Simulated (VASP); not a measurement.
Level of theory: r2SCAN meta-GGA, VASP's PBE PAW potentials (set 64) (plane waves; VASP).

VASP input:

File KPOINTS:
```
Automatic mesh
0
Gamma
8 8 8
0 0 0
```

File POSCAR:
```
HfO2
1
    0.0000000000     2.5171020438     2.5171020438
    2.5171020438     0.0000000000     2.5171020438
    2.5171020438     2.5171020438     0.0000000000
Hf O
1 2
Direct
  0.0000000000   0.0000000000   0.0000000000
  0.2500000000   0.2500000000   0.2500000000
  0.7500000000   0.7500000000   0.7500000000
```

### INCAR
```
# general
SYSTEM   =  HfO2
PREC     =  Accurate
ENCUT    =  600   # plane-wave cut-off (eV)
LREAL    =  .False.
LASPH    =  .True.   # aspherical one-centre terms

# electronic loop
EDIFF    =  1E-7
NELM     =  100   # most electronic steps
ALGO     =  Normal   # blocked Davidson
LMAXMIX  =  6
LMIXTAU  =  .True.

# smearing
ISMEAR   =  0   # Gaussian
SIGMA    =  0.05

# functional
METAGGA  =  R2SCAN

# ions
IBRION   =  2   # conjugate gradients
NSW      =  40
ISIF     =  3   # ions, shape and volume
EDIFFG   =  -0.01   # ionic stop
PSTRESS  =  150

# output
LWAVE    =  .False.
LCHARG   =  .False.
```

POTCAR, in this order: Hf_pv O (PBE.64 set). Program: vasp_std.

Energy and stress use the plane-wave basis of the starting cell. Unless said otherwise, spin-orbit coupling is left out, though it shifts the bands of the heavy elements here.

Task: Predict the energy per atom (σ→0), volume per atom, band gap (on the k-mesh).

Result: 
```
Property                            Value
------------------------  ---------------
energy per atom (σ→0)     -22.831 eV/atom
band gap (on the k-mesh)          4.51 eV
volume per atom             10.11 Å³/atom
```

**OSZICAR**
```
...
DAV:   2    -0.684925996453E+02    0.16683E-03   -0.69902E-04   912   0.214E-01    0.768E-02
DAV:   3    -0.684925837756E+02    0.15870E-04   -0.31881E-05  1031   0.571E-02    0.508E-02
DAV:   4    -0.684925785784E+02    0.51972E-05   -0.13997E-05  1066   0.368E-02    0.289E-02
DAV:   5    -0.684925728915E+02    0.56869E-05   -0.76128E-06   905   0.361E-02    0.131E-02
DAV:   6    -0.684925797662E+02   -0.68747E-05   -0.31685E-06   891   0.220E-02    0.677E-03
DAV:   7    -0.684925799086E+02   -0.14236E-06   -0.19454E-07   743   0.645E-03    0.149E-03
DAV:   8    -0.684925799110E+02   -0.23961E-08   -0.17830E-08   477   0.144E-03
   4 F= -.65651927E+02 E0= -.65651927E+02  d E =-.778973E-01
```

The compound is HfO2 in the fluorite structure, the high-temperature cubic form, which is unstable at 0 K; the monoclinic form is the stable one at ambient pressure. This run relaxes the cubic form under an external pressure of 15 GPa. F and E0 in the last line of OSZICAR include the pressure-volume term; the energy per atom in the table doesn't. Symmetry was kept, so distortions that lower it aren't found.
